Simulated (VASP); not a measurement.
These are PBEsol GGA, VASP's PBE PAW potentials (set 64) (plane waves; VASP) values and carry that method's errors.

VASP ran on this input.

INCAR:
```
! general
SYSTEM =Ag2O
PREC   =Accurate
ENCUT  =520   ! plane-wave cut-off (eV)
LREAL  =.FALSE.   ! projection in real space or not
LASPH  =.TRUE.

! electronic loop
EDIFF  =1E-7   ! SCF stop (eV)
NELM   =100   ! most electronic steps
ALGO   =Normal
LMAXMIX=4   ! l cut-off of mixed one-centre charges

! smearing
ISMEAR =-5

! functional
GGA    =PS

! ions
ISIF   =2   ! forces and stress, cell fixed

! output
LWAVE  =.FALSE.
LCHARG =.TRUE.
LORBIT =11   ! lm-projected
NEDOS  =601   ! DOS grid
```

### POSCAR
```
Ag2O
1
    4.7055778965     0.0000000000     0.0000000000
    0.0000000000     4.7055778965     0.0000000000
    0.0000000000     0.0000000000     4.7055778965
Ag O
4 2
Direct
  0.7500000000   0.2500000000   0.7500000000
  0.2500000000   0.7500000000   0.7500000000
  0.7500000000   0.7500000000   0.2500000000
  0.2500000000   0.2500000000   0.2500000000
  0.0000000000   0.0000000000   0.0000000000
  0.5000000000   0.5000000000   0.5000000000
```

**KPOINTS**
```
Regular mesh
0
gamma
 7 7 7
0 0 0
```

POTCAR, in this order: Ag O (PBE.64 set). Program: vasp_std.

What will the output report for the number of irreducible k-points (NKPTS), number of bands (NBANDS), largest plane-wave count, number of space-group operations, FFT grid (NGX, NGY, NGZ)?

```json
{
 "number of irreducible k-points (NKPTS)": "20",
 "number of bands (NBANDS)": "33",
 "largest_plane_wave_count": "2837",
 "number_of_space_group_operations": "48",
 "FFT grid (NGX, NGY, NGZ)": "36 × 36 × 36"
}
```

The compound is Ag2O in the cuprite structure. It was relaxed first.
